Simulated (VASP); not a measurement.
A convergence study with VASP on SrCl$_{2}$ (fluorite): a few settings are varied, all else stays as given below, so the limit is that of these other settings. The cell's lengths are 1 % over those of the tabulated start and one atom is moved, so it is off equilibrium.

```yaml
crystal:
  lattice:
    - [0.00000, 3.52490, 3.52490]
    - [3.52490, 0.00000, 3.52490]
    - [3.52490, 3.52490, 0.00000]
  atoms:
    - { symbol: Sr, position: [0.00000, 0.00000, 0.00000] }
    - { symbol: Cl, position: [0.25000, 0.25000, 0.25000] }
    - { symbol: Cl, position: [0.74140, 0.75860, 0.75860] }
```

Calculation: PBE GGA, VASP's PBE PAW potentials (set 64) (plane waves; VASP 6.6.1). The last row used: ADDGRID = .TRUE., 500 eV cut-off, 6×6×6 Γ-centred mesh, Gaussian smearing of 0.050 eV, potentials Sr_sv Cl.

Gaps are read on the run's mesh, which can miss a band edge.

| setting | E (eV/atom) | pressure (GPa) | largest force (eV/Å) | gap on the mesh (eV) | plane waves |
|---|---|---|---|---|---|
| ADDGRID = unset, ENCUT = 200, PREC = Low | -4.2612 | -7.71 | 0.148 | 5.185 | 588 |
| ADDGRID = unset, ENCUT = 200, PREC = Normal | -4.2618 | -7.68 | 0.147 | 5.185 | 588 |
| ADDGRID = .TRUE., ENCUT = 200, PREC = Normal | -4.2618 | -7.68 | 0.149 | 5.185 | 588 |
| ADDGRID = .TRUE., ENCUT = 200, PREC = Accurate | -4.2575 | -7.73 | 0.148 | 5.185 | 588 |
| ADDGRID = unset, ENCUT = 300, PREC = Low | -4.2606 | -0.31 | 0.147 | 5.208 | 1056 |
| ADDGRID = unset, ENCUT = 300, PREC = Normal | -4.2613 | -0.28 | 0.149 | 5.208 | 1056 |
| ADDGRID = .TRUE., ENCUT = 300, PREC = Normal | -4.2612 | -0.28 | 0.149 | 5.208 | 1056 |
| ADDGRID = .TRUE., ENCUT = 300, PREC = Accurate | -4.2613 | -0.28 | 0.149 | 5.208 | 1056 |
| ADDGRID = unset, ENCUT = 400, PREC = Low | -4.2609 | -0.07 | 0.148 | 5.209 | 1639 |
| ADDGRID = unset, ENCUT = 400, PREC = Normal | -4.2615 | -0.05 | 0.150 | 5.209 | 1639 |
| ADDGRID = .TRUE., ENCUT = 400, PREC = Normal | -4.2615 | -0.05 | 0.150 | 5.209 | 1639 |
| ADDGRID = .TRUE., ENCUT = 400, PREC = Accurate | -4.2615 | -0.04 | 0.150 | 5.209 | 1639 |
| ADDGRID = unset, ENCUT = 500, PREC = Low | ___ | ___ | 0.150 | 5.212 | 2252 |
| ADDGRID = unset, ENCUT = 500, PREC = Normal | -4.2622 | -0.04 | 0.150 | 5.212 | 2252 |
| ADDGRID = .TRUE., ENCUT = 500, PREC = Normal | -4.2622 | -0.04 | 0.150 | 5.212 | 2252 |
| ADDGRID = .TRUE., ENCUT = 500, PREC = Accurate | -4.2622 | -0.04 | 0.150 | 5.212 | 2252 |

Question: Fill in the missing entries.

Answer: 
- ADDGRID = unset, ENCUT = 500, PREC = Low, E (eV/atom): -4.2621
- ADDGRID = unset, ENCUT = 500, PREC = Low, pressure (GPa): -0.06

Left out are rungs that failed or repeat a setting and relaxations that didn't move; long series are thinned to 24 rows.

The compound is SrCl2 in the fluorite structure. The cell was not relaxed at this level, it is distorted from the ideal structure.
